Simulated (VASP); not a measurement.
# TaSeF (P3m1) in VASP: single point with PBE+D3(BJ)

Aim: the single point of TaSeF with PBE+D3(BJ).

All numbers are computed with VASP 6.6.1; they aren't measurements. Logs are shortened: lines on timing, memory, paths and dates and some standing lists are left out, and cuts for length are marked.

## 1. Starting point

It takes space group P3m1 (No. 156, trigonal). The conventional cell has a = 3.114 Å, b = 3.114 Å, c = 6.090 Å, α = 90.00°, β = 90.00°, γ = 120.00°. Ta (site symmetry 3m) is surrounded by 3 F at 2.29 Å and 3 Se at 2.56 Å. Se (site symmetry 3m) has 3 Ta at 2.56 Å as nearest neighbours. F (site symmetry 3m) is surrounded by 3 Ta at 2.29 Å.

The cell was built by a generator and needn't be a form met in nature.

## 2. Single point, PBE+D3(BJ)

Input file INCAR:

```
  ALGO = Fast
  EDIFF = 1E-6
  ENCUT = 520
  GGA = PE
  ISIF = 2
  ISMEAR = 0
  IVDW = 12
  LASPH = T
  LCHARG = F
  LREAL = F
  LWAVE = F
  NBANDS = 19
  NELM = 100
  PREC = Accurate
  SIGMA = 0.1
```

Input file KPOINTS:

```
k-points
0
Gamma
  18 18 8
```

Input file POSCAR:

```
TaSeF
1.0
    3.1136042914      0.0000000000      0.0000000000
   -1.5568021457      2.6964604137      0.0000000000
    0.0000000000      0.0000000000      6.0904980163
Ta Se F
1 1 1
Direct
    0.6666666667      0.3333333333      0.3015384753
    0.0000000000      0.0000000000      0.0029155618
    0.3333333333      0.6666666667      0.5343064830
```

Potentials or basis: VASP PAW PBE potentials, release 64 (Ta_pv, Se, F).

Launch:

```bash
> cat potpaw_PBE.64/Ta_pv/POTCAR potpaw_PBE.64/Se/POTCAR potpaw_PBE.64/F/POTCAR > POTCAR
> mpirun -np 1 vasp_std > vasp.out
```

OUTCAR:

```text
EDIFF = 1E-6
   ENCUT = 520
   GGA = PE
   ISIF = 2
   ISMEAR = 0
   IVDW = 12
   LASPH = T
   LREAL = F
   NELM = 100
   PREC = Accurate
 IVDW          = 12

 ion  position               nearest neighbor table
   1  0.667  0.333  0.302-   3 2.29   3 2.29   3 2.29   2 2.56   2 2.56   2 2.56
   2  0.000  0.000  0.003-   1 2.56   1 2.56   1 2.56
   3  0.333  0.667  0.534-   1 2.29   1 2.29   1 2.29

  LATTYP: Found a hexagonal cell.
 ALAT       =     3.1136042914
 C/A-ratio  =     1.9560925045

  Lattice vectors:

 A1 = (   3.1136042914,   0.0000000000,   0.0000000000)
 A2 = (  -1.5568021457,   2.6964604137,   0.0000000000)
 A3 = (   0.0000000000,   0.0000000000,   6.0904980163)

Analysis of symmetry for initial positions (statically):
=====================================================================
 Subroutine PRICEL returns:
 Original cell was already a primitive cell.

 Routine SETGRP: Setting up the symmetry group for a
 hexagonal supercell.

 Subroutine GETGRP returns: Found  6 space group operations
 (whereof  6 operations were pure point group operations)
 out of a pool of 24 trial point group operations.

The static configuration has the point symmetry C_3v.

Analysis of symmetry for dynamics (positions and initial velocities):
=====================================================================
 Subroutine PRICEL returns:
 Original cell was already a primitive cell.

 Routine SETGRP: Setting up the symmetry group for a
 hexagonal supercell.

 Subroutine GETGRP returns: Found  6 space group operations
 (whereof  6 operations were pure point group operations)
 out of a pool of 24 trial point group operations.

The dynamic configuration has the point symmetry C_3v.

 Subroutine INISYM returns: Found  6 space group operations
 (whereof  6 operations are pure point group operations),
 and found     1 'primitive' translations

----------------------------------------------------------------------------------------

                                     Primitive cell

  volume of cell :      51.1341

  direct lattice vectors                    reciprocal lattice vectors
     3.113604291  0.000000000  0.000000000     0.321171191  0.185428274  0.000000000
    -1.556802146  2.696460414  0.000000000     0.000000000  0.370856548  0.000000000
     0.000000000  0.000000000  6.090498016     0.000000000  0.000000000  0.164190186

  length of vectors
     3.113604291  3.113604291  6.090498016     0.370856548  0.370856548  0.164190186

  position of ions in fractional coordinates (direct lattice)
     0.666666667  0.333333333  0.301538475
     0.000000000  0.000000000  0.002915562
     0.333333333  0.666666667  0.534306483

  ion indices of the primitive-cell ions
   primitive index   ion index
                 1           1
                 2           2
                 3           3

----------------------------------------------------------------------------------------

 KPOINTS: k-points

Automatic generation of k-mesh.
 Grid dimensions read from file:
 generate k-points for:   18   18    8

 Generating k-lattice:

  Cartesian coordinates                     Fractional coordinates (reciprocal lattice)
     0.017842844  0.010301571  0.000000000     0.055555556  0.000000000  0.000000000
     0.000000000  0.020603142  0.000000000     0.000000000  0.055555556  0.000000000
     0.000000000  0.000000000  0.020523773     0.000000000  0.000000000  0.125000000

  Length of vectors
     0.020603142  0.020603142  0.020523773

  Shift w.r.t. Gamma in fractional coordinates (k-lattice)
     0.000000000  0.000000000  0.000000000

 Subroutine IBZKPT returns following result:
 ===========================================

 Found    266 irreducible k-points:

 Following reciprocal coordinates:
            Coordinates               Weight
  0.000000  0.000000  0.000000      1.000000
  0.055556  0.000000  0.000000      6.000000
  0.111111  0.000000  0.000000      6.000000
  0.166667  0.000000  0.000000      6.000000
  0.222222  0.000000  0.000000      6.000000
  0.277778  0.000000  0.000000      6.000000
[... 16 lines left out ...]
  0.333333  0.111111  0.000000     12.000000
  0.388889  0.111111  0.000000     12.000000
 [... further k-points ...]
   k-points           NKPTS =    266   k-points in BZ     NKDIM =    266   number of bands    NBANDS=     19
   number of dos      NEDOS =    301   number of ions     NIONS =      3
   total plane-waves  NPLWV =  27648
   dimension x,y,z NGX =    24 NGY =   24 NGZ =   48
   dimension x,y,z NGXF=    48 NGYF=   48 NGZF=   96
   ions per type =               1   1   1
   NGX,Y,Z   is equivalent  to a cutoff of  12.81, 12.81, 13.10 a.u.
   NGXF,Y,Z  is equivalent  to a cutoff of  25.63, 25.63, 26.20 a.u.
 SYSTEM =  unknown system
   PREC   = accura    normal or accurate (medium, high low for compatibility)
   ISTART =      0    job   : 0-new  1-cont  2-samecut
   ICHARG =      2    charge: 1-file 2-atom 10-const
   ISPIN  =      1    spin polarized calculation?
   LNONCOLLINEAR =      F non collinear calculations
   LSORBIT =      F    spin-orbit coupling
   LASPH  =      T    aspherical Exc in radial PAW
   ENCUT  =  520.0 eV  38.22 Ry    6.18 a.u.   5.79  5.79 11.32*2*pi/ulx,y,z
   NELM   =    100;   NELMIN=  2; NELMDL= -5     # of ELM steps
   EDIFF  = 0.1E-05   stopping-criterion for ELM
   LREAL  =      F    real-space projection
   EDIFFG = 0.1E-04   stopping-criterion for IOM
   NSW    =      0    number of steps for IOM
   IBRION =     -1    ionic relax: 0-MD 1-quasi-New 2-CG
   NFREE  =      0    steps in history (QN), initial steepest desc. (CG)
   ISIF   =      2    stress and relaxation
   ISYM   =      2    0-nonsym 1-usesym 2-fastsym
   POTIM  = 0.5000    time-step for ionic-motion
   TEBEG  =    0.0;   TEEND  =   0.0 temperature during run
   PSTRESS=    0.0 pullay stress
   NELECT =      24.0000    total number of electrons
   NUPDOWN=      -1.0000    fix difference up-down
   EMIN   =  10.00;   EMAX   =-10.00  energy-range for DOS
   EFERMI =   0.00;   METHOD = LEGACY
   ISMEAR =     0;   SIGMA  =   0.10  broadening in eV -4-tet -1-fermi 0-gaus
   EFERMI_NEDOS =   21; number of points for ismear=-14 and -15
   IALGO  =     68    algorithm
   IMIX   =      4    mixing-type and parameters
     AMIX     =   0.40;   BMIX     =  1.00
     AMIX_MAG =   1.60;   BMIX_MAG =  1.00
  volume/ion in A,a.u.               =      17.04       115.02
  Fermi-wavevector in a.u.,A,eV,Ry     =   1.272258  2.404219 22.022936  1.618640
  Thomas-Fermi vector in A             =   2.405146
   LORBIT       =      0    0 simple, 1 ext, 2 COOP (PROOUT), +10 PAW based schemes
   GGA     = PE    functional components
   LHFCALC =     F    Hartree Fock is set to
   AEXX    =    0.0000 exact exchange contribution
   IVDW    =    12    specifies the selected vdW correction
   LEPSILON=     F    determine dielectric tensor
   LRPA    =     F    only Hartree local field effects (RPA)
 non-spin polarized calculation
 RMM-DIIS sequential band-by-band and
 Gauss-broadening in eV      SIGMA  =   0.10
  energy-cutoff  :      520.00
  volume of cell :       51.13
 maximum number of plane-waves:      1402
   NGX = 11   NGY = 11   NGZ = 23

 number of electron      23.9999988 magnetization

 Free energy of the ion-electron system (eV)
  ---------------------------------------------------
  ext. energy  EPLUGINS =         0.00000000
  ---------------------------------------------------
  free energy    TOTEN  =       -20.88825174 eV

  energy without entropy =      -20.88430634  energy(sigma->0) =      -20.88627904

 E-fermi :   4.9150     XC(G=0): -10.5517

 val. band max:        4.9104510991   @ k =   0.1667   0.1667   0.2500
 cond. band min:       4.9189764537   @ k =   0.3333   0.2778   0.0000
 fundamental gap:      0.0085253546
 Fermi energy:         4.9150241503

 k-point     1 :       0.0000    0.0000    0.0000
  band No.  band energies     occupation
      1     -30.5465      2.00000
      2     -30.1596      2.00000
      3     -30.1596      2.00000
      4     -20.7063      2.00000
      5     -10.1277      2.00000
      6      -3.5901      2.00000
[... 11 lines left out ...]
     18      12.5499      0.00000
     19      14.8897      0.00000

 k-point     2 :       0.0556    0.0000    0.0000
  band No.  band energies     occupation
      1     -30.5426      2.00000
      2     -30.1779      2.00000
      3     -30.1635      2.00000
      4     -20.7007      2.00000
      5     -10.0837      2.00000
      6      -3.5395      2.00000
[... 11 lines left out ...]
     18      12.8694      0.00000
     19      14.9596      0.00000

 k-point     3 :       0.1111    0.0000    0.0000
  band No.  band energies     occupation
      1     -30.5313      2.00000
      2     -30.2304      2.00000
      3     -30.1749      2.00000
      4     -20.6849      2.00000
      5      -9.9534      2.00000
      6      -3.3976      2.00000
[... 11 lines left out ...]
     18      13.5187      0.00000
     19      15.4326      0.00000

 k-point     4 :       0.1667    0.0000    0.0000
  band No.  band energies     occupation
      1     -30.5142      2.00000
      2     -30.3096      2.00000
      3     -30.1923      2.00000
      4     -20.6619      2.00000
      5      -9.7421      2.00000
      6      -3.1938      2.00000
[... 11 lines left out ...]
     18      13.7482      0.00000
     19      15.0624      0.00000

 k-point     5 :       0.2222    0.0000    0.0000
  band No.  band energies     occupation
      1     -30.4943      2.00000
      2     -30.4039      2.00000
      3     -30.2135      2.00000
      4     -20.6350      2.00000
      5      -9.4598      2.00000
      6      -2.9771      2.00000
[... 11 lines left out ...]
     18      13.4039      0.00000
     19      14.5904      0.00000

 k-point     6 :       0.2778    0.0000    0.0000
  band No.  band energies     occupation
      1     -30.5129      2.00000
      2     -30.4625      2.00000
      3     -30.2360      2.00000
      4     -20.6082      2.00000
      5      -9.1234      2.00000
      6      -2.8340      2.00000
[... 11 lines left out ...]
     18      12.9677      0.00000
     19      13.9693      0.00000

 k-point     7 :       0.3333    0.0000    0.0000
  band No.  band energies     occupation
      1     -30.6014      2.00000
      2     -30.4447      2.00000
      3     -30.2571      2.00000
      4     -20.5847      2.00000
      5      -8.7607      2.00000
      6      -2.9565      2.00000
[... 11 lines left out ...]
     18      12.6194      0.00000
     19      13.3158      0.00000

 k-point     8 :       0.3889    0.0000    0.0000
  band No.  band energies     occupation
      1     -30.6750      2.00000
      2     -30.4275      2.00000
      3     -30.2742      2.00000
      4     -20.5665      2.00000
      5      -8.4166      2.00000
      6      -3.1651      2.00000
[... 256 lines left out ...]
 k-point    20 :       0.1667    0.1111    0.0000
  band No.  band energies     occupation
      1     -30.4868      2.00000
      2     -30.4272      2.00000
      3     -30.2352      2.00000
      4     -20.6246      2.00000
      5      -9.3424      2.00000
      6      -2.8844      2.00000
[... 11 lines left out ...]
     18      13.9727      0.00000
     19      14.7577      0.00000

 k-point    21 :       0.2222    0.1111    0.0000
  band No.  band energies     occupation
      1     -30.5203      2.00000
      2     -30.4582      2.00000
      3     -30.2641      2.00000
      4     -20.5995      2.00000
      5      -9.0141      2.00000
      6      -2.7699      2.00000
[... 11 lines left out ...]
     18      13.5654      0.00000
     19      14.3226      0.00000

 k-point    22 :       0.2778    0.1111    0.0000
  band No.  band energies     occupation
      1     -30.5979      2.00000
      2     -30.4398      2.00000
      3     -30.2914      2.00000
      4     -20.5775      2.00000
      5      -8.6616      2.00000
      6      -2.9278      2.00000
[... 11 lines left out ...]
     18      13.1098      0.00000
     19      13.8356      0.00000

 k-point    23 :       0.3333    0.1111    0.0000
  band No.  band energies     occupation
      1     -30.6615      2.00000
      2     -30.4233      2.00000
      3     -30.3137      2.00000
      4     -20.5603      2.00000
      5      -8.3292      2.00000
      6      -3.1114      2.00000
[... 11 lines left out ...]
     18      12.5989      0.00000
     19      13.5055      0.00000

 k-point    24 :       0.3889    0.1111    0.0000
  band No.  band energies     occupation
      1     -30.7027      2.00000
      2     -30.4123      2.00000
      3     -30.3284      2.00000
      4     -20.5494      2.00000
      5      -8.0812      2.00000
      6      -3.2668      2.00000
[... 11 lines left out ...]
     18      12.1345      0.00000
     19      13.4391      0.00000

 [... further k-points ...]

------------------------ aborting loop because EDIFF is reached ----------------------------------------

 Edisp (eV)   -0.96162

 E8    (eV) :    -0.4287

  FORCE on cell =-STRESS in cart. coord.  units (eV):
  Direction    XX          YY          ZZ          XY          YZ          ZX
  --------------------------------------------------------------------------------------
  -------------------------------------------------------------------------------------
  Total       0.05331     0.05331     0.07901     0.00000     0.00000     0.00000
  in kB       1.67041     1.67041     2.47577     0.00000     0.00000     0.00000
  external pressure =        1.94 kB  Pullay stress =        0.00 kB

 VOLUME and BASIS-vectors are now :
 -----------------------------------------------------------------------------
  energy-cutoff  :      520.00
  volume of cell :       51.13
      direct lattice vectors                 reciprocal lattice vectors
     3.113604291  0.000000000  0.000000000     0.321171191  0.185428274  0.000000000
    -1.556802146  2.696460414  0.000000000     0.000000000  0.370856548  0.000000000
     0.000000000  0.000000000  6.090498016     0.000000000  0.000000000  0.164190186

 POSITION                                       TOTAL-FORCE (eV/Angst)
 -----------------------------------------------------------------------------------
      1.55680      0.89882      1.83652        -0.000000     -0.000000      0.005459
      0.00000      0.00000      0.01776         0.000000      0.000000     -0.043829
     -0.00000      1.79764      3.25419         0.000000     -0.000000      0.038370
 -----------------------------------------------------------------------------------
    total drift:                                0.000000     -0.000001     -0.001474

  FREE ENERGIE OF THE ION-ELECTRON SYSTEM (eV)
  ---------------------------------------------------
  free  energy   TOTEN  =       -21.8498746688 eV

  energy  without entropy=      -21.8459292711  energy(sigma->0) =      -21.84790197
```

Run time: 2.9 min. Hardware: 1 thread of Intel Xeon Platinum 8488C (Sapphire Rapids), shared host; peak memory 0.39 GiB.

What came out:

* Free energy: -21.8499 eV
* Pressure: 0.2 GPa
* Largest force: 0.044 eV/Å
* Band gap on the k mesh: none (metal or under the smearing width)
* Dispersion energy per atom: -0.321 eV

Forces on the atoms (eV/Å):
```
Ta   0.000  0.000  0.005
Se   0.000  0.000 -0.044
F    0.000  0.000  0.038
```

Stress tensor (GPa, compression positive):
```
0.17 0.00 0.00
0.00 0.17 0.00
0.00 0.00 0.25
```
